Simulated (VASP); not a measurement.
Here is a VASP 6.6.1 calculation.

Contents of INCAR:

```
SYSTEM = HfTeO5
PREC     = Accurate       ! precision mode
ENCUT    = 520            ! plane-wave cutoff, eV
EDIFF    = 1E-7           ! SCF threshold, eV
ISMEAR   = 0              ! smearing method
SIGMA    = 0.1            ! smearing width, eV
LREAL    = .FALSE.        ! projectors in reciprocal space
LASPH    = .TRUE.         ! aspherical terms in the spheres
NELM     = 100            ! most SCF steps
ALGO     = Fast           ! electronic algorithm
ISIF     = 2              ! what is computed and relaxed
LWAVE    = .FALSE.        ! write WAVECAR
LCHARG   = .TRUE.         ! write CHGCAR
GGA      = PE             ! functional
LELF     = .TRUE.         ! ELF
LVHAR    = .TRUE.       
NBANDS   = 32             ! bands
```

KPOINTS

```
Automatic mesh
0
G
  12 12 6
  0 0 0
```

The input POSCAR:

```
HfTeO5
1.0
    3.3473402749      0.0000000000      0.0000000000
    0.0000000000      3.3473402749      0.0000000000
    0.0000000000      0.0000000000      6.5662817690
Hf Te O
1 1 5
Direct
    0.0000000000      0.0000000000      0.0000000000
    0.0000000000      0.0000000000      0.5000000000
    0.5000000000      0.5000000000      0.0000000000
    0.5000000000      0.0000000000      0.6996038700
    0.0000000000      0.5000000000      0.3003961300
    0.5000000000      0.0000000000      0.3003961300
    0.0000000000      0.5000000000      0.6996038700
```

Potentials or basis: VASP PAW PBE potentials, release 64 (Hf_pv, Te, O).

The run is started by

```bash
$ cat potpaw_PBE.64/Hf_pv/POTCAR potpaw_PBE.64/Te/POTCAR potpaw_PBE.64/O/POTCAR > POTCAR
$ mpirun -np 1 vasp_std > vasp.out
```

(1) What does it give for the band gap on the k mesh?

(2) Predict the pressure.

(3) Predict the largest force.

## Answers

(1) none (metal or under the smearing width).

(2) -1.5 GPa.

(3) 0.033 eV/Å.

Run time: the PBE single point behind this (7 atoms in its input) needed 4 min on one MPI rank of Intel Xeon Platinum 8488C (Sapphire Rapids). The host was shared, so the time is rough.
